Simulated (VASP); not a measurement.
Computed with PBEsol GGA, VASP's PBE PAW potentials (set 64) (plane waves; VASP). For the alloy's cell: Run with 400 eV cut-off, 4×4×7 Γ-centred mesh, tetrahedra with Blöchl corrections, potentials Cd Se S.

```json
[
 {"end member": "CdS (zinc blende)", "E (eV/atom)": "-3.4060", "V (Å³/atom)": "24.72", "gap (eV)": "1.01"},
 {"end member": "CdSe (zinc blende)", "E (eV/atom)": "-3.0875", "V (Å³/atom)": "28.09", "gap (eV)": "0.48"}
]
```

An ordered cell with a fraction 0.75 of the second end member relaxes to

```yaml
crystal:
  lattice:
    - [-0.00018, 6.01979, 6.01331]
    - [6.01979, -0.00018, 6.01331]
    - [3.00981, 3.00981, 0.00000]
  atoms:
    - { symbol: Cd, position: [0.99962, 0.99962, 0.00076] }
    - { symbol: Cd, position: [0.98986, 0.50395, 0.00620] }
    - { symbol: Cd, position: [0.50395, 0.98986, 0.00620] }
    - { symbol: Cd, position: [0.50654, 0.50654, 0.98691] }
    - { symbol: Se, position: [0.12593, 0.12593, 0.24813] }
    - { symbol: Se, position: [0.12663, 0.62320, 0.25016] }
    - { symbol: Se, position: [0.62320, 0.12663, 0.25016] }
    - { symbol: S, position: [0.62426, 0.62426, 0.25147] }
```

Question: Estimate the mixing energy, the deviation from a linear volume and the gap.

Answer: Its energy is -3.1620 eV/atom, so the mixing energy is 5 meV/atom. The volume of 27.24 Å³/atom lies -0.0 % from the linear mean. The gap is 0.54 eV against a linear mean of 0.62 eV, a bowing parameter of 0.4 eV for this ordering.
